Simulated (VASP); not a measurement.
# Re3Tc (Pm-3m) in VASP: notebook, part 2 of 2

VASP 6.6.1. The steps go on from the part before.

## (4) Relaxation of cell and atoms, r2SCAN

This run uses another cell than the first one, of 14.60 Å³/atom.

Input file POSCAR:

```
Re3Tc
1.0
    3.8800000000      0.0000000000      0.0000000000
    0.0000000000      3.8800000000      0.0000000000
    0.0000000000      0.0000000000      3.8800000000
Tc Re
1 3
Direct
    0.0000000000      0.0000000000      0.0000000000
    0.0000000000      0.5000000000      0.5000000000
    0.5000000000      0.0000000000      0.5000000000
    0.5000000000      0.5000000000      0.0000000000
```

Input file INCAR.step1:

```
SYSTEM = Re3Tc
ALGO     = Normal         ! electronic algorithm
EDIFF    = 1E-4           ! SCF threshold, eV
ENCUT    = 600            ! plane-wave cutoff, eV
GGA      = PE             ! functional
ISMEAR   = 0              ! smearing method
LASPH    = .True.         ! aspherical terms in the spheres
LCHARG   = .False.        ! write CHGCAR
LREAL    = .False.        ! projectors in reciprocal space
LWAVE    = .True.         ! write WAVECAR
NELM     = 80             ! most SCF steps
PREC     = Accurate       ! precision mode
SIGMA    = 0.05           ! smearing width, eV
```

Input file INCAR.step2:

```
SYSTEM = Re3Tc
ALGO     = Normal         ! electronic algorithm
EDIFF    = 1E-6           ! SCF threshold, eV
EDIFFG   = -0.01          ! ionic threshold
ENCUT    = 600            ! plane-wave cutoff, eV
IBRION   = 2              ! ionic algorithm
ISIF     = 3              ! what is computed and relaxed
ISMEAR   = 0              ! smearing method
ISTART   = 1            
LASPH    = .True.         ! aspherical terms in the spheres
LCHARG   = .False.        ! write CHGCAR
LMIXTAU  = .True.       
LREAL    = .False.        ! projectors in reciprocal space
LWAVE    = .False.        ! write WAVECAR
METAGGA  = R2SCAN         ! meta-GGA
NELM     = 80             ! most SCF steps
NSW      = 80             ! ionic steps
PREC     = Accurate       ! precision mode
SIGMA    = 0.05           ! smearing width, eV
```

Input file KPOINTS:

```
k-points
0
Gamma
  5 5 5
  0 0 0
```

Potentials or basis: VASP PAW PBE potentials, release 64 (Tc_pv, Re).

Started as:

```bash
$ cat potpaw_PBE.64/Tc_pv/POTCAR potpaw_PBE.64/Re/POTCAR > POTCAR
$ cp INCAR.step1 INCAR
$ mpirun -np 1 vasp_std > vasp.out
$ cp INCAR.step2 INCAR
$ mpirun -np 1 vasp_std > vasp.out
```

OUTCAR:

```text
SYSTEM = Re3Tc
   EDIFF = 1E-6
   EDIFFG = -0.01
   ENCUT = 600
   IBRION = 2
   ISIF = 3
   ISMEAR = 0
   ISTART = 1
   LASPH = .True.
   LREAL = .False.
   METAGGA = R2SCAN
   NELM = 80
   NSW = 80
   PREC = Accurate

 ion  position               nearest neighbor table
   1  0.000  0.000  0.000-   2 2.74   3 2.74   4 2.74   2 2.74   3 2.74   2 2.74   4 2.74   2 2.74
                             3 2.74   4 2.74   3 2.74   4 2.74
   2  0.000  0.500  0.500-   1 2.74   3 2.74   4 2.74   1 2.74   4 2.74   1 2.74   3 2.74   1 2.74
                             3 2.74   4 2.74   4 2.74   3 2.74
   3  0.500  0.000  0.500-   1 2.74   2 2.74   4 2.74   1 2.74   4 2.74   2 2.74   4 2.74   4 2.74
                             1 2.74   2 2.74   1 2.74   2 2.74
   4  0.500  0.500  0.000-   1 2.74   2 2.74   3 2.74   2 2.74   3 2.74   1 2.74   3 2.74   3 2.74
                             1 2.74   2 2.74   2 2.74   1 2.74

  LATTYP: Found a simple cubic cell.
 ALAT       =     3.8800000000

  Lattice vectors:

 A1 = (   3.8800000000,   0.0000000000,   0.0000000000)
 A2 = (   0.0000000000,   3.8800000000,   0.0000000000)
 A3 = (   0.0000000000,   0.0000000000,   3.8800000000)

Analysis of symmetry for initial positions (statically):
=====================================================================
 Subroutine PRICEL returns:
 Original cell was already a primitive cell.

 Routine SETGRP: Setting up the symmetry group for a
 simple cubic supercell.

 Subroutine GETGRP returns: Found 48 space group operations
 (whereof 48 operations were pure point group operations)
 out of a pool of 48 trial point group operations.

The static configuration has the point symmetry O_h .

Analysis of symmetry for dynamics (positions and initial velocities):
=====================================================================
 Subroutine PRICEL returns:
 Original cell was already a primitive cell.

 Routine SETGRP: Setting up the symmetry group for a
 simple cubic supercell.

 Subroutine GETGRP returns: Found 48 space group operations
 (whereof 48 operations were pure point group operations)
 out of a pool of 48 trial point group operations.
[... 101 lines left out ...]
   NELECT =      34.0000    total number of electrons
   NUPDOWN=      -1.0000    fix difference up-down
   EMIN   =  10.00;   EMAX   =-10.00  energy-range for DOS
   EFERMI =   0.00;   METHOD = LEGACY
   ISMEAR =     0;   SIGMA  =   0.05  broadening in eV -4-tet -1-fermi 0-gaus
   EFERMI_NEDOS =   21; number of points for ismear=-14 and -15
   IALGO  =     38    algorithm
   IMIX   =      4    mixing-type and parameters
     AMIX     =   0.40;   BMIX     =  1.00
     AMIX_MAG =   1.60;   BMIX_MAG =  1.00
  volume/ion in A,a.u.               =      14.60        98.54
  Fermi-wavevector in a.u.,A,eV,Ry     =   1.366898  2.583062 25.421260  1.868410
  Thomas-Fermi vector in A             =   2.492998
   LORBIT       =      0    0 simple, 1 ext, 2 COOP (PROOUT), +10 PAW based schemes
   METAGGA = R2SCAN    functional components
   LHFCALC =     F    Hartree Fock is set to
   AEXX    =    0.0000 exact exchange contribution
   IVDW    =     0    specifies the selected vdW correction
   LEPSILON=     F    determine dielectric tensor
   LRPA    =     F    only Hartree local field effects (RPA)
 conjugate gradient relaxation of ions
 non-spin polarized calculation
 Gauss-broadening in eV      SIGMA  =   0.05
  energy-cutoff  :      600.00
  volume of cell :       58.41
 maximum number of plane-waves:      1961
 NGX is ok and might be reduce to    32
   NGX = 15   NGY = 15   NGZ = 15

--------------------------------------- Ionic step        1  -------------------------------------------

 number of electron      34.0000000 magnetization

 Free energy of the ion-electron system (eV)
  ---------------------------------------------------
  ext. energy  EPLUGINS =         0.00000000
  ---------------------------------------------------
  free energy    TOTEN  =      -183.09168138 eV

  energy without entropy =     -183.08500217  energy(sigma->0) =     -183.08834178

------------------------ aborting loop because EDIFF is reached ----------------------------------------

  FORCE on cell =-STRESS in cart. coord.  units (eV):
  Direction    XX          YY          ZZ          XY          YZ          ZX
  --------------------------------------------------------------------------------------
  -------------------------------------------------------------------------------------
  Total        0.6118242      0.6118242      0.6118242      0.0000000     -0.0000000      0.0000000
  in kB       16.7819359     16.7819359     16.7819359      0.0000000     -0.0000000      0.0000000
  external PRESSURE =      16.7819359 kB  Pullay stress =       0.0000000 kB
[... 63 lines left out ...]
--------------------------------------- Ionic step        3  -------------------------------------------

 number of electron      34.0000000 magnetization

 Free energy of the ion-electron system (eV)
  ---------------------------------------------------
  ext. energy  EPLUGINS =         0.00000000
  ---------------------------------------------------
  free energy    TOTEN  =      -183.09298307 eV

  energy without entropy =     -183.08629974  energy(sigma->0) =     -183.08964141

 E-fermi :   9.1421     XC(G=0): -15.0062

 val. band max:        9.0516398627   @ k =   0.4000   0.4000   0.0000
 cond. band min:       9.1700924571   @ k =   0.4000   0.2000   0.0000
 fundamental gap:      0.1184525943
 Fermi energy:         9.1420520047

 k-point     1 :       0.0000    0.0000    0.0000
  band No.  band energies     occupation
      1     -31.0934      2.00000
      2     -31.0934      2.00000
      3     -31.0934      2.00000
      4      -0.9492      2.00000
      5       2.2395      2.00000
      6       2.2629      2.00000
[... 260 lines left out ...]
  FREE ENERGIE OF THE ION-ELECTRON SYSTEM (eV)
  ---------------------------------------------------
  free  energy   TOTEN  =      -183.0929830722 eV

  energy  without entropy=     -183.0862997448  energy(sigma->0) =     -183.08964141

 reached required accuracy - stopping structural energy minimisation
```

Run time: 2.8 min. Hardware: 1 thread of AMD EPYC 7R13 (Zen 3), shared host; peak memory 0.17 GiB.

Results:

* Free energy: -183.0930 eV
* Relaxed volume: 14.67 Å³/atom
* Relaxed cell: a = 3.886 Å, b = 3.886 Å, c = 3.886 Å, α = 90.00°, β = 90.00°, γ = 90.00°
* Space group after relaxing (to 0.1 Å): Pm-3m (No. 221)
* Energy gained by relaxing: 0.3 meV/atom
* Ionic steps: 3
* Pressure after relaxing: 0.0 GPa
* Band gap on the k mesh: zero (bands 17 and 18 overlap by 3.97 eV)

Step by step:
| step | energy change (eV) | largest force (eV/Å) | pressure (GPa) | volume (Å³) |
| --- | --- | --- | --- | --- |
| 1 | 0.0000 | 0.0000 | 1.68 | 58.41 |
| 2 | 0.0203 | 0.0000 | -6.46 | 59.71 |
| 3 | -0.0013 | 0.0000 | 0.02 | 58.67 |

Final structure:
```yaml
crystal:
  lattice:
    - [3.88564, 0.00000, 0.00000]
    - [0.00000, 3.88564, 0.00000]
    - [0.00000, 0.00000, 3.88564]
  atoms:
    - { symbol: Tc, position: [0.00000, 0.00000, 0.00000] }
    - { symbol: Re, position: [0.00000, 0.50000, 0.50000] }
    - { symbol: Re, position: [0.50000, 0.00000, 0.50000] }
    - { symbol: Re, position: [0.50000, 0.50000, 0.00000] }
```

Caveat: the PAW data sets were made with another functional, which shifts forces and pressure a little; spin-orbit coupling is left out, which moves the levels of the heavy elements.

The gap in the log of VASP goes by the Fermi energy; the results here count the filled bands.